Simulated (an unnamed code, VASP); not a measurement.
# Hf2CS2 (Hf2CS2 MXene, 1 layer): VASP beside the unnamed code, part 2 of 2

Aim: how closely do two programs agree when they are given the same cell, functional and k mesh? The structure shown is the end of the unnamed-code relaxation below.

VASP 6.6.1 and the unnamed code.

So far: The starting structure; the unnamed code: relaxation, PBE; VASP: single point, PBE.

### Step 3. VASP: single point, PBE (continued)

Level of this step: PBE; plane waves and PAW (S, Hf_pv, C) (VASP).

Numbers of over 12 decimals in the logs are rounded to 6 here.

From OUTCAR (step 3):

```text
ion  position               nearest neighbor table
   1  0.333  0.667  0.398-   3 2.52   3 2.52   3 2.52
   2  0.667  0.333  0.602-   4 2.52   4 2.52   4 2.52
   3  0.667  0.333  0.453-   5 2.39   5 2.39   5 2.39   1 2.52   1 2.52   1 2.52   4 3.31   4 3.31
                             4 3.31
   4  0.333  0.667  0.547-   5 2.39   5 2.39   5 2.39   2 2.52   2 2.52   2 2.52   3 3.31   3 3.31
                             3 3.31
   5  0.000  0.000  0.500-   3 2.39   3 2.39   3 2.39   4 2.39   4 2.39   4 2.39

  LATTYP: Found a hexagonal cell.
 ALAT       =     3.4375945861
 C/A-ratio  =     8.2093155035

 Subroutine GETGRP returns: Found 12 space group operations
 (whereof 12 operations were pure point group operations)

The static configuration has the point symmetry D_3d.

 Found     19 irreducible k-points:

   k-points           NKPTS =     19   k-points in BZ     NKDIM =     19   number of bands    NBANDS=     24

   dimension x,y,z NGX =    28 NGY =   28 NGZ =  240
   dimension x,y,z NGXF=    56 NGYF=   56 NGZF=  480

   ENCUT  =  600.0 eV  44.10 Ry    6.64 a.u.   6.87  6.87 56.36*2*pi/ulx,y,z

   NELECT =      36.0000    total number of electrons

 k-points in reciprocal lattice and weights: Automatic mesh
   0.00000000  0.00000000  0.00000000       0.007
   0.08333333  0.00000000  0.00000000       0.042
   0.16666667  0.00000000  0.00000000       0.042
   0.25000000  0.00000000  0.00000000       0.042
   0.33333333  0.00000000  0.00000000       0.042
   0.41666667  0.00000000  0.00000000       0.042
   0.50000000  0.00000000  0.00000000       0.021
   0.08333333  0.08333333  0.00000000       0.042
   0.16666667  0.08333333  0.00000000       0.083
[...]
0.33333333  0.25000000  0.00000000       0.083
   0.33333333  0.33333333  0.00000000       0.014

 dipolmoment           0.000000      0.000000     -0.000000 electrons x Angstroem

 average (electrostatic) potential at core
       1 -93.4846       2 -93.4846       3 -44.9347       4 -44.9347       5 -56.5889

 E-fermi :  -2.9507

 k-point     1 :       0.0000    0.0000    0.0000
  band No.  band energies     occupation
    ...
     12      -5.5953      2.00000
     13      -5.5953      2.00000
     14      -4.1762      2.00000
     15      -4.1762      2.00000
     16      -3.4793      1.99995
     17      -2.4730      0.00014
     18      -2.4730      0.00014
     19      -1.2851      0.00000
     20      -1.2851      0.00000
     21      -0.9812      0.00000
    ...

 k-point     2 :       0.0833    0.0000    0.0000
  band No.  band energies     occupation
    ...
     13      -5.2031      2.00000
     14      -4.6787      2.00000
     15      -4.1850      2.00000
     16      -3.2814      1.99732
     17      -3.1849      1.98171
     18      -2.8160      0.12674
     19      -1.3812      0.00000
     20      -0.9456      0.00000
     21      -0.6911      0.00000
     22       0.4703      0.00000
    ...

 k-point     3 :       0.1667    0.0000    0.0000
  band No.  band energies     occupation
    ...
     14      -4.8152      2.00000
     15      -4.4238      2.00000
     16      -4.2417      2.00000
     17      -3.3202      1.99877
     18      -3.2994      1.99813
     19      -1.8652      0.00000
     20      -0.4439      0.00000
     21      -0.1860      0.00000
     22       0.4018      0.00000
     23       1.1476      0.00000
    ...

  Total       -0.3008634     -0.3008634     -0.3660146      0.0000000      0.0000000     -0.0000000
  in kB       -1.6690845     -1.6690845     -2.0305205      0.0000000      0.0000000     -0.0000000
  external PRESSURE =      -1.7895632 kB  Pullay stress =       0.0000000 kB

  energy-cutoff  :      600.00
  volume of cell :      288.80
      direct lattice vectors                 reciprocal lattice vectors
     3.437594586  0.000000000  0.000000000     0.290901086  0.167951821  0.000000000
    -1.718797293  2.977044240  0.000000000     0.000000000  0.335903641  0.000000000
     0.000000000  0.000000000 28.220298530     0.000000000  0.000000000  0.035435486

 POSITION                                       TOTAL-FORCE (eV/Angst)
 -----------------------------------------------------------------------------------
     -0.00000      1.98470     11.23236         0.000000     -0.000000      0.068976
      1.71880      0.99235     16.98794        -0.000000      0.000000     -0.068976
      1.71880      0.99235     12.78668        -0.000000      0.000000     -0.021238
     -0.00000      1.98470     15.43362         0.000000     -0.000000      0.021238
      0.00000      0.00000     14.11015        -0.000000      0.000000      0.000000
 -----------------------------------------------------------------------------------
    total drift:                                0.000000      0.000000     -0.000006

  FREE ENERGIE OF THE ION-ELECTRON SYSTEM (eV)
  ---------------------------------------------------
  free  energy   TOTEN  =       -43.5088375123 eV

  energy  without entropy=      -43.5039432979  energy(sigma->0) =      -43.50639041

 vacuum level on the upper side and lower side of the slab         3.251         3.251

 total charge
# of ion       s       p       d       tot
------------------------------------------
    1        1.350   2.412   0.000   3.762
    2        1.350   2.412   0.000   3.762
    3        0.308   6.561   1.539   8.408
    4        0.308   6.561   1.539   8.408
    5        0.864   1.475   0.000   2.339
--------------------------------------------------
tot          4.180  19.421   3.078  26.678

[... 3 further parts left out ...]
```

Harder data sets than Hf_pv exist (the GW ones), and pressures, volumes and forces can shift noticeably with them.

### Step 4. Comparison

Known differences besides the potentials themselves: the data sets hold 68 valence electrons in the unnamed code (on its default PAW (the set named soft_2) files) and 36 in VASP; the cutoff is 420 eV in the unnamed code and 600 eV in VASP; the unnamed code's pressure holds a Pulay correction, VASP's none. Total energies have different zeros and are not compared.

Both answers:

| quantity | unnamed code | VASP | difference |
| --- | --- | --- | --- |
| pressure (GPa) | 0.01 | -0.18 | +0.19 |
| work function, lower of the two faces (eV) | 6.21 | 6.20 | 0.00 |
| work function, higher of the two faces (eV) | 6.21 | 6.20 | 0.00 |

Forces (eV/Å; atoms numbered as in POSCAR):

| atom | unnamed code x, y, z | VASP x, y, z |
| --- | --- | --- |
| S1 | 0.000, 0.000, 0.001 | 0.000, 0.000, 0.069 |
| S2 | 0.000, 0.000, -0.001 | 0.000, 0.000, -0.069 |
| Hf3 | 0.000, 0.000, 0.001 | 0.000, 0.000, -0.021 |
| Hf4 | 0.000, 0.000, -0.001 | 0.000, 0.000, 0.021 |
| C5 | 0.000, 0.000, 0.000 | 0.000, 0.000, 0.000 |

The forces differ by 26 meV/Å r.m.s., where the r.m.s. force is 0.001 eV/Å in the unnamed code and 0.026 eV/Å in VASP: the atoms lie near their places of rest in the unnamed code, so a percentage would say little (all taken over all components). Where the cell holds vacuum, a pressure given here is an average over it and none of the material.

### Step 5. Summary of results

- r.m.s. force difference (single point, PBE): 26 meV/Å

**Reading.** The r.m.s. force difference is 26 meV/Å (single point, PBE), beyond the 12 meV/Å picked in this series as the mark of a large difference. The data sets hold unlike numbers of valence electrons (68 in the unnamed code and 36 in VASP), so part of the differences may come from the potentials. What causes the difference of the single point, PBE pair stays open here. Such differences can come from data sets, numerical settings and the points named under the comparisons, not from the functional's error against experiment.

What the underlying runs cost (PBE, Hf2CS2, 5 atoms, k-mesh 12×12×1), on shared hosts:

| program | run | cutoff | hardware | wall time |
| --- | --- | --- | --- | --- |
| VASP | SCF | 600 eV | 2 MPI ranks of AMD EPYC 9R45 (Zen 5) | not given |
| unnamed code | cell relaxation | 420 eV | 4 threads of Arm Neoverse V2 | 30 s |

[Lines on the potential files, build, host, timing and source positions are cut from VASP's logs without a mark.]

[Logs are printed without paths, hosts, clocks, repeated set-up lines and the standing remarks that a program may print on its own settings, such as how far it seeks lower states.]

[Hosts, paths, dates, database ids (printed as entryN), source tags and the programs' standing remarks are cut or masked in the printed files.]

[VASP runs that did not converge can be left out without a line of their own.]
